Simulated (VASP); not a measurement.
Computed with vdW-DF2, VASP's PBE PAW potentials (set 64) (plane waves; VASP).

Input for VASP

File POSCAR:
```
SrCl2
1
    0.0000000000     3.6212667383     3.6212667383
    3.6212667383     0.0000000000     3.6212667383
    3.6212667383     3.6212667383     0.0000000000
Sr Cl
1 2
Direct
  0.0000000000   0.0000000000   0.0000000000
  0.2500000000   0.2500000000   0.2500000000
  0.7500000000   0.7500000000   0.7500000000
```

KPOINTS:
```
K-points
0
G
 6 6 6
0 0 0
```

### INCAR
```
ALGO=Normal
LASPH=.TRUE.
LCHARG=.FALSE.
ISIF=2
EDIFF=1E-7
LWAVE=.FALSE.
PREC=Accurate
LMAXMIX=4   # l cut-off of mixed one-centre charges
ENCUT=520   # plane-wave cut-off (eV)
LREAL=.FALSE.
AGGAC=0.0
GGA=ML
SIGMA=0.05
SYSTEM=SrCl2
ZAB_VDW=-1.8867
NELM=100   # most electronic steps
LUSE_VDW=.TRUE.
ISMEAR=0   # Gaussian
```

POTCAR, in this order: Sr_sv Cl (PBE.64 set). Program: vasp_std.

Question: Predict the energy per atom (σ→0), pressure, band gap (on the k-mesh).

Answer: 
```yaml
energy per atom (σ→0): -2.543 eV/atom
band gap (on the k-mesh): 4.61 eV
pressure: -17.8 kbar
```

OSZICAR:
```
...
DAV:   8    -0.762903128414E+01    0.13358E-01   -0.69211E-02   672   0.181E+00    0.373E-01
DAV:   9    -0.762810049461E+01    0.93079E-03   -0.68979E-03   760   0.436E-01    0.184E-01
DAV:  10    -0.762771293179E+01    0.38756E-03   -0.88366E-04   632   0.223E-01    0.648E-02
DAV:  11    -0.762768008676E+01    0.32845E-04   -0.15596E-04   728   0.921E-02    0.209E-02
DAV:  12    -0.762768084347E+01   -0.75671E-06   -0.38290E-06   744   0.129E-02    0.128E-02
DAV:  13    -0.762768134332E+01   -0.49986E-06   -0.13399E-06   704   0.110E-02    0.205E-03
DAV:  14    -0.762768135502E+01   -0.11691E-07   -0.43883E-08   608   0.166E-03
   1 F= -.76276814E+01 E0= -.76276814E+01  d E =-.112510E-16
```

The compound is SrCl2 in the fluorite structure. This cell is one point of a volume scan, at 1.06 of the reference volume.
